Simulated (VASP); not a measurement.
Output of a VASP run:

### OUTCAR
```
 ion  position               nearest neighbor table
   1  0.500  0.500  0.500-   3 2.27   4 2.27   5 2.29   6 2.29   5 2.29   6 2.29
   2  0.000  0.000  0.000-   5 2.27   6 2.27   3 2.29   4 2.29   3 2.29   4 2.29
   3  0.300  0.878  0.500-   4 2.25   1 2.27   2 2.29   2 2.29
   4  0.700  0.122  0.500-   3 2.25   1 2.27   2 2.29   2 2.29
   5  0.800  0.622  0.000-   6 2.25   2 2.27   1 2.29   1 2.29
   6  0.200  0.378  0.000-   5 2.25   2 2.27   1 2.29   1 2.29
  LATTYP: Found a simple orthorhombic cell.
 ALAT       =     3.4388360000
 B/A-ratio  =     1.3102468393
 C/A-ratio  =     1.5976938127
 Subroutine PRICEL returns:
 Original cell was already a primitive cell.
 Subroutine GETGRP returns: Found  8 space group operations
The static configuration has the point symmetry C_2h.
 The point group associated with its full space group is D_2h.
The dynamic configuration has the point symmetry C_2h.
 Subroutine INISYM returns: Found  8 space group operations
 Subroutine IBZKPT returns following result:
 Found     18 irreducible k-points:

 Following reciprocal coordinates:
            Coordinates               Weight
  0.000000  0.000000  0.000000      1.000000
  0.250000  0.000000  0.000000      2.000000
  0.500000  0.000000  0.000000      1.000000
  0.000000  0.333333  0.000000      2.000000
  0.250000  0.333333  0.000000      4.000000
  0.500000  0.333333  0.000000      2.000000
  0.000000  0.000000  0.200000      2.000000
  0.250000  0.000000  0.200000      4.000000
  0.500000  0.000000  0.200000      2.000000
  0.000000  0.333333  0.200000      4.000000
  0.250000  0.333333  0.200000      8.000000
  0.500000  0.333333  0.200000      4.000000
  0.000000  0.000000  0.400000      2.000000
  0.250000  0.000000  0.400000      4.000000
  0.500000  0.000000  0.400000      2.000000
  0.000000  0.333333  0.400000      4.000000
  0.250000  0.333333  0.400000      8.000000
  0.500000  0.333333  0.400000      4.000000
   k-points           NKPTS =     18   k-points in BZ     NKDIM =     18   number of bands    NBANDS=     24
   number of dos      NEDOS =    301   number of ions     NIONS =      6
   total plane-waves  NPLWV =  17920
   dimension x,y,z NGX =    28 NGY =   32 NGZ =   20
   dimension x,y,z NGXF=    56 NGYF=   64 NGZF=   40
   ions per type =               2   4
   PREC   = accura    normal or accurate (medium, high low for compatibility)
   ISTART =      0    job   : 0-new  1-cont  2-samecut
   ICHARG =      2    charge: 1-file 2-atom 10-const
   ISPIN  =      1    spin polarized calculation?
   LNONCOLLINEAR =      F non collinear calculations
   LSORBIT =      F    spin-orbit coupling
   INIWAV =      1    electr: 0-lowe 1-rand  2-diag
   ENCUT  =  300.0 eV  22.05 Ry    4.70 a.u.   6.36  7.76  4.86*2*pi/ulx,y,z
   NELM   =    100;   NELMIN=  2; NELMDL= -5     # of ELM steps
   EDIFF  = 0.1E-05   stopping-criterion for ELM
   LREAL  =      F    real-space projection
   NLSPLINE    = F    spline interpolate recip. space projectors
   LMAXMIX     =    4 max onsite mixed and CHGCAR
   VOSKOWN=      0    Vosko Wilk Nusair interpolation
   EDIFFG = -.1E-01   stopping-criterion for IOM
   NSW    =     50    number of steps for IOM
   NBLOCK =      1;   KBLOCK =     50    inner block; outer block
   IBRION =      2    ionic relax: 0-MD 1-quasi-New 2-CG
   NFREE  =      1    steps in history (QN), initial steepest desc. (CG)
   ISIF   =      3    stress and relaxation
   ISYM   =      2    0-nonsym 1-usesym 2-fastsym
   TEIN   =    0.0    initial temperature
   TEBEG  =    0.0;   TEEND  =   0.0 temperature during run
   SMASS  =  -3.00    Nose mass-parameter (am)
   PSTRESS=    0.0 pullay stress
   NELECT =      40.0000    total number of electrons
   EFERMI =   0.00;   METHOD = LEGACY
   ISMEAR =     0;   SIGMA  =   0.01  broadening in eV -4-tet -1-fermi 0-gaus
   IALGO  =     38    algorithm
   LDIAG  =      T    sub-space diagonalisation (order eigenvalues)
   IMIX   =      4    mixing-type and parameters
     AMIX     =   0.40;   BMIX     =  1.00
     AMIX_MAG =   1.60;   BMIX_MAG =  1.00
...
```

File OSZICAR:
```
...
   3 F= -.36099046E+02 E0= -.36099046E+02  d E =-.922770E-01
       N       E                     dE             d eps       ncg     rms          rms(c)
DAV:   1    -0.361012939995E+02   -0.22481E-02   -0.35875E-01   896   0.317E+00    0.535E-01
DAV:   2    -0.361042729130E+02   -0.29789E-02   -0.33068E-02  1328   0.134E+00    0.171E-01
DAV:   3    -0.361042320358E+02    0.40877E-04   -0.15136E-03  1264   0.455E-01    0.134E-01
DAV:   4    -0.361041670786E+02    0.64957E-04   -0.13037E-03  1392   0.465E-01    0.864E-02
DAV:   5    -0.361041239788E+02    0.43100E-04   -0.33250E-04  1360   0.196E-01    0.121E-02
DAV:   6    -0.361041238871E+02    0.91673E-07   -0.20504E-05  1064   0.305E-02    0.163E-02
DAV:   7    -0.361041240976E+02   -0.21052E-06   -0.11031E-06   648   0.134E-02
   4 F= -.36104124E+02 E0= -.36104124E+02  d E =-.507818E-02
       N       E                     dE             d eps       ncg     rms          rms(c)
DAV:   1    -0.361037025671E+02    0.42132E-03   -0.22481E-01   896   0.251E+00    0.413E-01
DAV:   2    -0.361055570424E+02   -0.18545E-02   -0.20651E-02  1320   0.106E+00    0.130E-01
DAV:   3    -0.361055116918E+02    0.45351E-04   -0.64534E-04  1240   0.275E-01    0.920E-02
DAV:   4    -0.361055137139E+02   -0.20221E-05   -0.71959E-04  1416   0.343E-01    0.728E-02
DAV:   5    -0.361054723565E+02    0.41357E-04   -0.28033E-04  1360   0.194E-01    0.107E-02
DAV:   6    -0.361054726938E+02   -0.33722E-06   -0.12809E-05  1016   0.256E-02    0.123E-02
DAV:   7    -0.361054726612E+02    0.32534E-07   -0.78632E-07   568   0.107E-02
   5 F= -.36105473E+02 E0= -.36105473E+02  d E =-.642674E-02
       N       E                     dE             d eps       ncg     rms          rms(c)
DAV:   1    -0.361054708138E+02    0.18800E-05   -0.13756E-03   904   0.197E-01    0.331E-02
DAV:   2    -0.361054826968E+02   -0.11883E-04   -0.12924E-04  1328   0.851E-02    0.953E-03
DAV:   3    -0.361054824043E+02    0.29254E-06   -0.19479E-06   776   0.991E-03
   6 F= -.36105482E+02 E0= -.36105482E+02  d E =-.643649E-02
       N       E                     dE             d eps       ncg     rms          rms(c)
DAV:   1    -0.361063267378E+02   -0.84404E-03   -0.49878E-02   864   0.151E+00    0.215E-01
DAV:   2    -0.361060509525E+02    0.27579E-03   -0.43030E-03  1352   0.749E-01    0.139E-01
DAV:   3    -0.361059166947E+02    0.13426E-03   -0.28387E-03  1376   0.673E-01    0.139E-01
DAV:   4    -0.361056646716E+02    0.25202E-03   -0.10020E-03  1296   0.394E-01    0.331E-02
DAV:   5    -0.361056549614E+02    0.97102E-05   -0.87259E-05  1120   0.590E-02    0.104E-02
DAV:   6    -0.361056539481E+02    0.10133E-05   -0.75409E-06  1088   0.315E-02    0.753E-03
DAV:   7    -0.361056535234E+02    0.42473E-06   -0.70978E-07   520   0.987E-03
   7 F= -.36105654E+02 E0= -.36105654E+02  d E =-.171119E-03
       N       E                     dE             d eps       ncg     rms          rms(c)
DAV:   1    -0.361057485015E+02   -0.94553E-04   -0.44422E-03   864   0.451E-01    0.641E-02
DAV:   2    -0.361057237657E+02    0.24736E-04   -0.37991E-04  1352   0.224E-01    0.412E-02
DAV:   3    -0.361057116413E+02    0.12124E-04   -0.25425E-04  1376   0.202E-01    0.414E-02
DAV:   4    -0.361056895385E+02    0.22103E-04   -0.90664E-05  1288   0.118E-01    0.947E-03
DAV:   5    -0.361056891733E+02    0.36516E-06   -0.75620E-06  1056   0.175E-02
   8 F= -.36105689E+02 E0= -.36105689E+02  d E =-.206769E-03
```

### OUTCAR
```
------------------------ aborting loop because EDIFF is reached ----------------------------------------
  FORCE on cell =-STRESS in cart. coord.  units (eV):
  Direction    XX          YY          ZZ          XY          YZ          ZX
  --------------------------------------------------------------------------------------
  Total       -0.0516463      0.0054913      0.0143300      0.0000000      0.0000000      0.0000000
  in kB       -1.0176515      0.1082014      0.2823611      0.0000000      0.0000000      0.0000000
  external PRESSURE =      -0.2090297 kB  Pullay stress =       0.0000000 kB
  volume of cell :       81.31
      direct lattice vectors                 reciprocal lattice vectors
     4.437452413  0.000000000  0.000000000     0.225354529  0.000000000  0.000000000
    -0.000000000  5.409086438  0.000000000    -0.000000000  0.184874102  0.000000000
     0.000000000  0.000000000  3.387608361     0.000000000  0.000000000  0.295193509
  FREE ENERGIE OF THE ION-ELECTRON SYSTEM (eV)
  ---------------------------------------------------
  free  energy   TOTEN  =       -36.1056891733 eV

  energy  without entropy=      -36.1056891733  energy(sigma->0) =      -36.10568917

 reached required accuracy - stopping structural energy minimisation
```
(Selected blocks of OUTCAR.)

### POSCAR
```
FeS2
1
    4.5057240000     0.0000000000     0.0000000000
    0.0000000000     5.4942070000     0.0000000000
    0.0000000000     0.0000000000     3.4388360000
Fe S
2 4
Direct
  0.5000000000   0.5000000000   0.5000000000
  0.0000000000   0.0000000000   0.0000000000
  0.2995900000   0.8781800000   0.5000000000
  0.7004100000   0.1218200000   0.5000000000
  0.7995900000   0.6218200000   0.0000000000
  0.2004100000   0.3781800000   0.0000000000
```

Question: Write an INCAR and KPOINTS that could have produced this output.

Answer: One answer among several that fit: the input of the run itself, PBE GGA, plane waves, VASP's PBE PAW potentials (set 64).

**INCAR**
```
# general
SYSTEM  = FeS2
PREC    = Accurate
ENCUT   = 300
LREAL   = .FALSE.
LASPH   = .TRUE.

# electronic loop
EDIFF   = 1E-6
NELM    = 100
ALGO    = Normal
LMAXMIX = 4

# smearing
ISMEAR  = 0
SIGMA   = 0.01

# functional
GGA     = PE

# ions
IBRION  = 2
NSW     = 50
ISIF    = 3
EDIFFG  = -0.01

# output
LWAVE   = .FALSE.
LCHARG  = .FALSE.
```

**KPOINTS**
```
kpoints
0
G
 4 3 5
0 0 0
```

POTCAR, in this order: Fe S (PBE.64 set). Program: vasp_std.

At this cut-off the stress carries a Pulay error, which pulls relaxed volumes low. Energy and stress use the plane-wave basis of the starting cell.

The structure comes from a computed database's FeS2 entry; how it stands against other phases isn't given here. This run relaxes it. Symmetry was kept, so distortions that lower it aren't found. The run is one of a series of settings (EDIFFG = -0.01, IBRION = 2, ISIF = 3, NSW = 50 against the base run), some of them coarse on purpose. The run is not spin-polarised, so no magnetic state was tried.
